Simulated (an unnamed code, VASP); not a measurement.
## Cross-check of GaSb between VASP and the unnamed code

One calculation is typed for both programs; each brings its own data sets. How far apart do they land? The cell is generated by rule, not measured, and may not be a known phase. The structure shown is the end of the unnamed-code relaxation below.

Method: plane waves, with VASP 6.6.1 beside it; r2SCAN, in the unnamed code.

## Step 1: The starting structure

Symmetry: I-4m2, No. 119, tetragonal system. The conventional cell has a = 4.214 Å, b = 4.214 Å, c = 6.271 Å, α = 90.00°, β = 90.00°, γ = 90.00°. Nearest to Ga lie 4 Sb at 2.63 Å. Nearest to Sb lie 4 Ga at 2.63 Å. Farther neighbours are not listed.

## Step 2: unnamed code: relaxation, r2SCAN

The unnamed code runs on its default PAW (the set named soft_2) files.

This run makes the geometry at which the two programs are then compared.

The input, input.yaml:

```yaml
crystal:
  lattice:
    - [4.214, 0.0, 0.0]
    - [0.0, 4.214, 0.0]
    - [0.0, 0.0, 6.4023528337]
  atoms:
    - { symbol: Ga, position: [0.0, 0.0, 0.0] }
    - { symbol: Sb, position: [0.5, 0.0, 0.25] }
    - { symbol: Ga, position: [0.5, 0.5, 0.5] }
    - { symbol: Sb, position: [0.0, 0.5, 0.75] }
kpoints:
  mp_grid: { grid: [6, 6, 4] }
scf:
  occupations: { method: fixed }
  max_iter: 120
hamiltonian:
  xc: r2scan
output: {}
relax:
  f_tol: 0.01
  max_steps: 40
  cell: { fix: [a, b, angles] }
```

Started as:

```bash
> dft run input.yaml --threads 4 --pin off --max-ram 10240MiB --backend cpu --events-out ev --progress --plain --runs-dir out
```

Numbers of over 12 decimals in the logs are rounded to 6 here.

What it wrote:

```text
Engine: dft, aarch64-unknown-linux-gnu
Pseudopotentials: kind: paw
Pseudopotential: Ga, paw, valence charge 13, recommended cutoff 500 eV (meta_gga), Ga.paw
Pseudopotential: Sb, paw, valence charge 15, recommended cutoff 500 eV (meta_gga), Sb.paw
Functional definition: r2SCAN
  parameter k0 = 0.174
  parameter k1 = 0.065
  parameter a1 = 4.9479
  exchange = r2scan_x(k0 = k0, k1 = k1, a1 = a1)
  correlation = r2scan_c
Crystal: 4 atoms, lattice volume = 113.692 Å³
Basis set: ecut = 500 eV, 2871 PW (Γ), exchange–correlation on 128×128×192 points (64 copies of the dense FFT grid, shifted against one another)
Bands: 34, of which v1, the nominal top of the filled ones, is band 28 counted from 1 (27 counted from 0)
Symmetry: 16 space group operations
Space group: I-4m2 (ITA 119), of the structure as read, at distance tolerance 4.8e-5 Å
k-points: 30 of 144 (time reversal used)
Non-local potential: Ga, projectors of the file, l = 0: 2, l = 1: 2, l = 2: 3, l = 3: 1
Non-local potential: Sb, projectors of the file, l = 0: 2, l = 1: 2, l = 2: 2, l = 3: 2
PAW form: soft (Blöchl's): semilocal exchange-correlation on the pseudo side does not see the compensation charge
PAW frozen core: Ga, regenerated for the run's functional (the file was generated under x = pbe(κ = 0.804, μ = 0.219515), c = pbe(β = 0.066725))
PAW frozen core: Sb, regenerated for the run's functional (the file was generated under x = pbe(κ = 0.804, μ = 0.219515), c = pbe(β = 0.066725))
PAW one-centre angular grid: Ga, 590 points (default); XC on 160 Gauss nodes
PAW one-centre angular grid: Sb, 590 points (default); XC on 160 Gauss nodes
Initial density: superposition of atomic densities (neutral atoms: chi_scale 0, normalization atom), corrected by the library's trained network
Initial wavefunctions: pseudopotential atomic-orbital guess
Functional: x = r2scan, c = r2scan; τ floored in thin density (d = 2e-4 eV/Å³)
SCF iter   1: F=—  HF=-20579.618227 eV  |F-HF|=—  |Δ(HF+E_count)|=         —  Δρ=7.84e-3  dr2=2.81e-2  dr2_τ=6.63e-3  ethr=1.77e-3  ⟨swp⟩=4.8  Hψ=3565  notcnv=0  defer=109
preconditioner: auto → Resta (q_TF=auto, 2.425 Å⁻¹)  ε∞=3.0  [insulator: Δε(μ)=0.237 eV  Ē_g=14.645 eV  n_scr=28 (ndim 8)  ℏωp=20.9 eV  f_vac=0.087  ε∞_Penn≈3.0]
SCF iter   2: F=—  HF=-20579.635491 eV  |F-HF|=—  |Δ(HF+E_count)|=   1.73e-2  Δρ=2.26e-3  dr2=2.32e-3  dr2_τ=7.84e-5  ethr=5.02e-5  ⟨swp⟩=2.1  Hψ=1863  notcnv=0  defer=120
SCF iter   3: F=—  HF=-20579.635154 eV  |F-HF|=—  |Δ(HF+E_count)|=   3.37e-4  Δρ=1.79e-3  dr2=1.29e-3  dr2_τ=1.63e-5  ethr=4.15e-6  ⟨swp⟩=2.0  Hψ=1568  notcnv=0  defer=90
automatic band count: iteration 3 solves 33 bands in place of 34: the levels show a gap, and the empty bands left out lie too high to hold charge; the band table lists the bands solved (type scf.n_extra_bands for more)
SCF iter   4: F=—  HF=-20579.635330 eV  |F-HF|=—  |Δ(HF+E_count)|=   1.76e-4  Δρ=5.26e-4  dr2=1.21e-4  dr2_τ=2.45e-6  ethr=2.30e-6  ⟨swp⟩=2.0  Hψ=1106  notcnv=0  defer=90
SCF iter   5: F=—  HF=-20579.635354 eV  |F-HF|=—  |Δ(HF+E_count)|=   2.47e-5  Δρ=8.32e-5  dr2=5.14e-6  dr2_τ=3.76e-8  ethr=2.16e-7  ⟨swp⟩=2.0  Hψ=1184  notcnv=0  defer=58
SCF iter   6: F=—  HF=-20579.635352 eV  |F-HF|=—  |Δ(HF+E_count)|=   1.97e-6  Δρ=1.22e-5  dr2=2.26e-7  dr2_τ=1.39e-9  ethr=9.17e-9  ⟨swp⟩=2.6  Hψ=1378  notcnv=0  defer=24
SCF iter   7: F=-20579.635352 eV  HF=-20579.635352 eV  |F-HF|=1.02e-10  |Δ(HF+E_count)|=   1.17e-7  Δρ=2.83e-6  dr2=9.12e-9  dr2_τ=1.65e-10  ethr=1.79e-10  ⟨swp⟩=4.7  Hψ=3380  notcnv=0
SCF 1 converged in 7 iterations: F = -20579.635352 eV  dr2 = 9.12e-9
  greatest PAW one-centre occupation: 0.993 electrons in one spin orbital (limit 2), on the Ga atom at site 2 (counted from 0), in its partial waves of l = 2
relax step   1: F+E_penalty+E_count = -20579.63535231 eV  Δ(F+E_penalty+E_count) = +0.000e0 eV  max|allowed force component| = 3.296e-17 eV/Å  Δτ_max = 0.0000 Å  P = +0.718 GPa  Ω = 113.692 Å³  fix = [a, b, alpha, beta, gamma]  reactions: a +2.150, b +2.150 GPa  (7 SCF iters, dr2 threshold 1.00e-7 eV, accepted)
[...]
relax step   2: F+E_penalty+E_count = -20579.64818908 eV  Δ(F+E_penalty+E_count) = -1.284e-2 eV  max|allowed force component| = 4.163e-17 eV/Å  Δτ_max = 0.0000 Å  P = +2.697 GPa  Ω = 110.151 Å³  energy of the carried Pulay correction = +6.999e-4 eV  fix = [a, b, alpha, beta, gamma]  reactions: a +3.495, b +3.495 GPa  (6 SCF iters, dr2 threshold 4.00e-7 eV, accepted)
[...]
relax step   3: F+E_penalty+E_count = -20579.65191711 eV  Δ(F+E_penalty+E_count) = -3.728e-3 eV  max|allowed force component| = 7.459e-17 eV/Å  Δτ_max = 0.0000 Å  P = +1.987 GPa  Ω = 111.351 Å³  energy of the carried Pulay correction = +4.602e-4 eV  fix = [a, b, alpha, beta, gamma]  reactions: a +2.998, b +2.998 GPa  (6 SCF iters, dr2 threshold 4.00e-7 eV, accepted)
[...]
relax step   4: F+E_penalty+E_count = -20579.65150226 eV  Δ(F+E_penalty+E_count) = +4.148e-4 eV  max|allowed force component| = 7.633e-17 eV/Å  Δτ_max = 0.0000 Å  P = +1.984 GPa  Ω = 111.351 Å³  fix = [a, b, alpha, beta, gamma]  reactions: a +2.997, b +2.997 GPa  stress off target by 4.20e-2 GPa on what of the cell is left free  SCF on the basis re-selected at this cell (its energy is not comparable with the rows above)  (6 SCF iters)
basis re-selected at this cell: Δ(F+E_penalty+E_count) = +4.148e-4 eV, ΔP = -0.003 GPa vs the last step (what re-selecting the basis moved, of the pressure what is left beyond the Pulay correction that the steps carried, after the strain that the cell walked since its last selection, with what the two solves' SCF thresholds leave and, on support functions, any second-order correction that the steps lacked; it is no m [...]
SCF converged after 6 iterations
Free energy (F): -20579.651502 eV
Harris-Foulkes:  -20579.651502 eV  (|F-HF|=1.09e-11)
Internal energy: -20579.651502 eV  (E = F + TS)
E sigma→0 (E₀):  -20579.651502 eV
Fermi energy:    8.006435 eV
--- Per-component energies (eV) ---
  E_band       = -541.809701
  E_kinetic    = 644.670382
  E_local      = -7755.371401  (includes V_loc(G=0)·N_el)
  E_nonlocal   = 1580.676367
  E_hartree    = 3579.481098
  E_xc         = -379.422593
  E_vxc        = -324.580260  (∫ρ·V_xc dr)
  E_paw        = -13213.036759  (= ΣΔE_a)
  E_vpaw       = -1866.318254  (= ΣTr[D̂ρ^β])
  E_aug_tail   = -0.000083  (compensation charges beyond the density's cutoff)
  E_vtau       = 20.151352  (kinetic-family band-sum trace: ∫τ·v_τ [+ j·A + Jᵃ·Aᵃ] dr)
  E_ewald      = -5036.354448
  E_core_change = -0.294066  (= ΣΔE_core)
  E_smearing   = -0.000000  (= −TS)
  E_closure    = 0.000000  (closes the sum)
  Σ components = -20579.651502   (vs F -20579.651502, Δ=0.00e0)
--- Forces (eV/Å), atoms counted from 1 ---
  atom   1  Ga     0.00000000    -0.00000000    -0.00000000
  atom   2  Sb    -0.00000000     0.00000000     0.00000000
  atom   3  Ga    -0.00000000    -0.00000000    -0.00000000
  atom   4  Sb    -0.00000000     0.00000000     0.00000000
  max |Σ_I F_I| component: 5.55e-17 eV/Å
--- Stress (GPa, compression-positive) ---
        2.996616       0.000000      -0.000000
        0.000000       2.996616       0.000000
       -0.000000       0.000000      -0.041998
  P = ⅓ Tr σ = 1.9837 GPa (19.837 kbar)
--- Relaxed structure (3 steps of the walk, 3 accepted, 1 SCFs on fresh bases) ---
  F+E_penalty+E_count = -20579.65150226 eV   max|allowed force component| = 7.633e-17 eV/Å   (the final SCF, on the basis selected at the relaxed cell)
  cell:  # Å, volume = 111.3514 Å³
    - [4.214, 0.0, 0]
    - [0.0, 4.214, 0]
    - [0, 0, 6.270562]
  atoms:
    - { symbol: Ga, position: [0, 0, 0] }
    - { symbol: Sb, position: [0.5, 0, 0.250000] }
    - { symbol: Ga, position: [0.5, 0.5, 0.500000] }
    - { symbol: Sb, position: [0, 0.5, 0.750000] }
```

Run time: 17 s. Hardware: 4 threads of Arm Neoverse V2, shared host; peak memory 0.67 GiB.

In the SCF lines HF is the Harris–Foulkes energy and dr2 the Hartree energy of the density residual, in eV; the loop may stop once dr2 is under the threshold and the program's other checks hold. Hψ counts applications of the Hamiltonian.

## Step 3: VASP: single point, r2SCAN

The same cell, functional and mesh now go to VASP, with its own data sets.

Lines of VASP's logs that name or quote its potential files are left out.

The input, INCAR:

```
SYSTEM = GaSb
PREC = Accurate
ENCUT = 550
EDIFF = 1E-06
NELM = 120
ISMEAR = 0
SIGMA = 0.01
LREAL = .FALSE.
ALGO = Normal
METAGGA = R2SCAN
LASPH = .TRUE.
NBANDS = 24
LORBIT = 11
LWAVE = .FALSE.
LCHARG = .FALSE.
ISIF = 2
GGA_COMPAT = .FALSE.
EFERMI = MIDGAP
LMIXTAU = .TRUE.
KPAR = 2
```

The input, POSCAR:

```
GaSb
1.0
    4.2140000000      0.0000000000      0.0000000000
    0.0000000000      4.2140000000      0.0000000000
    0.0000000000      0.0000000000      6.2705621053
Ga Sb
2 2
Direct
    0.0000000000      0.0000000000      0.0000000000
    0.5000000000      0.5000000000      0.5000000000
    0.5000000000      0.0000000000      0.2500000000
    0.0000000000      0.5000000000      0.7500000000
```

The input, KPOINTS:

```
Automatic mesh
0
Gamma
6 6 4
0 0 0
```

Potentials, in the order of the species: Ga_d and Sb (PBE family, release 64).

Started as:

```bash
> mpirun -np 2 vasp_std
```

What it wrote:

```text
[banner, memory and clock lines left out]
running    2 mpi-ranks, on    1 nodes
 distrk:  each k-point on    1 cores,    2 groups
 distr:  one band on    1 cores,    1 groups

 POSCAR found type information on POSCAR GaSb
 POSCAR found :  2 types and       4 ions
|                                                                             |
|               ----> ADVICE to this user running VASP <----                  |
|                                                                             |
|     You enforced a specific xc type in the INCAR file but a different       |
|     [... a line on the potential file left out ...]
|     I HOPE YOU KNOW WHAT YOU ARE DOING!                                     |
|                                                                             |

 LDA part: xc-table for (None), standard interpolation
 POSCAR, INCAR and KPOINTS ok, starting setup
 FFT: planning ... GRIDC
 FFT: planning ... GRID_SOFT
 FFT: planning ... GRID
 WAVECAR not read
 entering main loop
       N       E                     dE             d eps       ncg     rms          rms(c)
DAV:   1     0.173723149568E+03    0.17372E+03   -0.17882E+04  1440   0.204E+03
DAV:   2    -0.541979879561E+02   -0.22792E+03   -0.22268E+03  1624   0.457E+02
DAV:   3    -0.781299675175E+02   -0.23932E+02   -0.23500E+02  1744   0.120E+02
DAV:   4    -0.787456163694E+02   -0.61565E+00   -0.61527E+00  1656   0.215E+01
DAV:   5    -0.787612388245E+02   -0.15622E-01   -0.15621E-01  1824   0.320E+00    0.431E+00
DAV:   6    -0.766832098945E+02    0.20780E+01   -0.66222E-01  1656   0.119E+01    0.283E+00
DAV:   7    -0.736195915691E+02    0.30636E+01   -0.64049E-01  1496   0.716E+00    0.838E-01
DAV:   8    -0.749370254961E+02   -0.13174E+01   -0.78778E-01  1456   0.601E+00    0.302E-01
DAV:   9    -0.750764177517E+02   -0.13939E+00   -0.62787E-02  1624   0.146E+00    0.332E-01
DAV:  10    -0.750936080806E+02   -0.17190E-01   -0.11977E-02  1624   0.839E-01    0.235E-01
DAV:  11    -0.751252982552E+02   -0.31690E-01   -0.22410E-02  1488   0.100E+00    0.107E-01
DAV:  12    -0.751285861738E+02   -0.32879E-02   -0.36689E-03  1536   0.398E-01    0.408E-02
DAV:  13    -0.751299219202E+02   -0.13357E-02   -0.73823E-04  1640   0.197E-01    0.370E-02
DAV:  14    -0.751295490294E+02    0.37289E-03   -0.86484E-04  1536   0.252E-01    0.564E-02
DAV:  15    -0.751300265217E+02   -0.47749E-03   -0.40933E-04  1488   0.161E-01    0.131E-02
DAV:  16    -0.751301157019E+02   -0.89180E-04   -0.29255E-05  1720   0.463E-02    0.323E-03
DAV:  17    -0.751301263969E+02   -0.10695E-04   -0.18039E-05  1488   0.312E-02    0.266E-03
DAV:  18    -0.751301303749E+02   -0.39780E-05   -0.22632E-06  1368   0.131E-02    0.302E-03
DAV:  19    -0.751301311737E+02   -0.79883E-06   -0.67081E-07  1032   0.859E-03
   1 F= -.75130131E+02 E0= -.75130131E+02  d E =0.000000E+00
```

Parts of OUTCAR (step 3):

```text
ion  position               nearest neighbor table
   1  0.000  0.000  0.000-   3 2.63   4 2.63   4 2.63   3 2.63
   2  0.500  0.500  0.500-   3 2.63   4 2.63   3 2.63   4 2.63
   3  0.500  0.000  0.250-   1 2.63   2 2.63   2 2.63   1 2.63
   4  0.000  0.500  0.750-   1 2.63   2 2.63   1 2.63   2 2.63

  LATTYP: Found a simple tetragonal cell.
 ALAT       =     4.2140000000
 C/A-ratio  =     1.4880308745

 Subroutine GETGRP returns: Found  8 space group operations
 (whereof  8 operations were pure point group operations)

The static configuration has the point symmetry D_2d.

 Found     30 irreducible k-points:

   k-points           NKPTS =     30   k-points in BZ     NKDIM =     30   number of bands    NBANDS=     24

   dimension x,y,z NGX =    32 NGY =   32 NGZ =   48
   dimension x,y,z NGXF=    64 NGYF=   64 NGZF=   96

   ENCUT  =  550.0 eV  40.42 Ry    6.36 a.u.   8.06  8.06 11.99*2*pi/ulx,y,z

   NELECT =      36.0000    total number of electrons

 k-points in reciprocal lattice and weights: Automatic mesh
   0.00000000  0.00000000  0.00000000       0.007
   0.16666667  0.00000000  0.00000000       0.028
   0.33333333  0.00000000  0.00000000       0.028
   0.50000000  0.00000000  0.00000000       0.014
   0.16666667  0.16666667  0.00000000       0.028
   0.33333333  0.16666667  0.00000000       0.056
   0.50000000  0.16666667  0.00000000       0.028
   0.33333333  0.33333333  0.00000000       0.028
   0.50000000  0.33333333  0.00000000       0.028
[...]
0.50000000  0.33333333  0.50000000       0.028
   0.50000000  0.50000000  0.50000000       0.007

 average (electrostatic) potential at core
       1 -70.2964       2 -70.2964       3 -92.5063       4 -92.5063

 E-fermi :   5.3575

 k-point     1 :       0.0000    0.0000    0.0000
  band No.  band energies     occupation
    ...
     14       2.4055      2.00000
     15       2.4055      2.00000
     16       4.7498      2.00000
     17       5.0937      2.00000
     18       5.0937      2.00000
     19       5.6212      0.00000
     20       6.3582      0.00000
     21       6.6537      0.00000
     22       7.9060      0.00000
     23       7.9060      0.00000
    ...

 k-point     2 :       0.1667    0.0000    0.0000
  band No.  band energies     occupation
    ...
     14       1.5479      2.00000
     15       2.5973      2.00000
     16       2.9827      2.00000
     17       4.0248      2.00000
     18       4.9845      2.00000
     19       6.6711      0.00000
     20       6.7259      0.00000
     21       8.0882      0.00000
     22       8.1220      0.00000
     23       8.1651      0.00000
    ...

 k-point     3 :       0.3333    0.0000    0.0000
  band No.  band energies     occupation
    ...
     14       0.8171      2.00000
     15       0.9053      2.00000
     16       2.6034      2.00000
     17       3.1328      2.00000
     18       4.5776      2.00000
     19       7.1381      0.00000
     20       7.3074      0.00000
     21       8.7867      0.00000
     22       8.8013      0.00000
     23      10.2978      0.00000
    ...

  Total        2.1450667      2.1450667      0.0643786      0.0000000      0.0000000      0.0000000
  in kB       30.8642584     30.8642584      0.9263099      0.0000000      0.0000000      0.0000000
  external PRESSURE =      20.8849422 kB  Pullay stress =       0.0000000 kB

  energy-cutoff  :      550.00
  volume of cell :      111.35
      direct lattice vectors                 reciprocal lattice vectors
     4.214000000  0.000000000  0.000000000     0.237304224  0.000000000  0.000000000
     0.000000000  4.214000000  0.000000000     0.000000000  0.237304224  0.000000000
     0.000000000  0.000000000  6.270562105     0.000000000  0.000000000  0.159475336

 POSITION                                       TOTAL-FORCE (eV/Angst)
 -----------------------------------------------------------------------------------
      0.00000      0.00000      0.00000        -0.000000      0.000000      0.000000
      2.10700      2.10700      3.13528         0.000000      0.000000     -0.000000
      2.10700      0.00000      1.56764        -0.000000     -0.000000      0.000000
      0.00000      2.10700      4.70292        -0.000000     -0.000000      0.000000
 -----------------------------------------------------------------------------------
    total drift:                                0.000000      0.000000     -0.000000

  FREE ENERGIE OF THE ION-ELECTRON SYSTEM (eV)
  ---------------------------------------------------
  free  energy   TOTEN  =       -75.1301311737 eV

  energy  without entropy=      -75.1301311737  energy(sigma->0) =      -75.13013117

 total charge
# of ion       s       p       d       tot
------------------------------------------
    1        0.873   0.795   9.968  11.636
    2        0.873   0.795   9.968  11.636
    3        1.101   1.379   0.031   2.511
    4        1.101   1.379   0.031   2.511
--------------------------------------------------
tot          3.949   4.347  19.998  28.293

[... 3 further parts left out ...]
```

The run ends at a pressure of 2.09 GPa.

## Step 4: Differences

Known differences besides the potentials themselves: VASP keeps PBE cores, the unnamed code makes them for the functional; fixed occupations in the unnamed code, narrow Gaussian smearing in VASP; the data sets hold 56 valence electrons in the unnamed code (on its default PAW (the set named soft_2) files) and 36 in VASP; the cutoff is 500 eV in the unnamed code and 550 eV in VASP; the unnamed code's pressure holds a Pulay correction, VASP's none. Total energies have different zeros and are not compared.

Both answers:

```
              quantity  unnamed  VASP  difference
        pressure (GPa)    1.98   2.09       -0.10
gap on the k mesh (eV)   0.544  0.527      +0.016
```

A gap on the mesh is an upper bound, since the band edges may lie between its points.

## Step 5: Summary of results

* difference in gap on the k mesh (single point, r2SCAN): 0.016 eV

**Reading.** The difference in gap on the k mesh is 0.016 eV (single point, r2SCAN), within the 0.08 eV picked in this series as the mark of a large difference. The data sets hold unlike numbers of valence electrons (56 in the unnamed code and 36 in VASP), so part of the differences may come from the potentials. How closely two codes agree says nothing of how well the functional describes the real material.

[Lines on the potential files, build, host, timing and source positions are cut from VASP's logs without a mark.]

[Logs are printed without paths, hosts, clocks, repeated set-up lines and the standing remarks that a program may print on its own settings, such as how far it seeks lower states.]

[Hosts, paths, dates, database ids (printed as entryN), source tags and the programs' standing remarks are cut or masked in the printed files.]

[VASP runs that did not converge can be left out without a line of their own.]
